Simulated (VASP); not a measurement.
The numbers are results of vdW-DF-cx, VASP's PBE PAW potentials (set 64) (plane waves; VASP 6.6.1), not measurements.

The input files of a VASP run:

### INCAR
```
! general
SYSTEM   = NiSb
PREC     = Accurate
ENCUT    = 520
LREAL    = .False.   ! projection in real space or not
LASPH    = .True.   ! aspherical one-centre terms

! electronic loop
EDIFF    = 1E-7   ! SCF stop (eV)
NELM     = 100
ALGO     = Normal   ! blocked Davidson
LMAXMIX  = 4   ! l cut-off of mixed one-centre charges

! smearing
ISMEAR   = 1
SIGMA    = 0.1

! functional
GGA      = CX
LUSE_VDW = .True.
AGGAC    = 0.0

! ions
IBRION   = 2
NSW      = 30   ! most ionic steps
ISIF     = 4
EDIFFG   = -0.01   ! ionic stop

! output
LWAVE    = .False.
LCHARG   = .False.
```

KPOINTS:
```
Automatic mesh
0
Gamma
9 9 6
0 0 0
```

File POSCAR:
```
NiSb
1
    1.9647264219    -3.4030061488     0.0000000000
    1.9647264219     3.4030061488     0.0000000000
    0.0000000000     0.0000000000     5.1106058172
Ni Sb
2 2
Direct
  1.0000000000   0.0000000000   0.5000000000
  1.0000000000   0.0000000000   0.0000000000
  0.3333330000   0.6666670000   0.2500000000
  0.6666670000   0.3333330000   0.7500000000
```

POTCAR, in this order: Ni Sb (PBE.64 set). Program: vasp_std.

Unless said otherwise, spin-orbit coupling is left out, though it shifts the bands of the heavy elements here.

Estimate the energy per atom (σ→0), band gap (on the k-mesh).

| Property | Value |
|---|---|
| energy per atom (σ→0) | -2.996 eV/atom |
| band gap (on the k-mesh) | none (metal, semimetal or under 0.01 eV) |

**OSZICAR**
```
...
       N       E                     dE             d eps       ncg     rms          rms(c)
DAV:   1    -0.119840672870E+02   -0.19200E-03   -0.47748E-03  1908   0.561E-01    0.851E-02
DAV:   2    -0.119839815750E+02    0.85712E-04   -0.26692E-04  2400   0.296E-01    0.610E-02
DAV:   3    -0.119839582887E+02    0.23286E-04   -0.28598E-04  2010   0.328E-01    0.488E-02
DAV:   4    -0.119839217090E+02    0.36580E-04   -0.78720E-05  2333   0.159E-01    0.533E-03
DAV:   5    -0.119839220438E+02   -0.33483E-06   -0.84282E-06  1934   0.372E-02    0.322E-03
DAV:   6    -0.119839219657E+02    0.78105E-07   -0.31147E-07  1657   0.825E-03
   2 F= -.11983922E+02 E0= -.11983677E+02  d E =-.467020E-04
```

The compound is NiSb in the NiAs type structure. This run relaxes it. Symmetry was kept, so distortions that lower it aren't found. The run is not spin-polarised, so no magnetic state was tried.
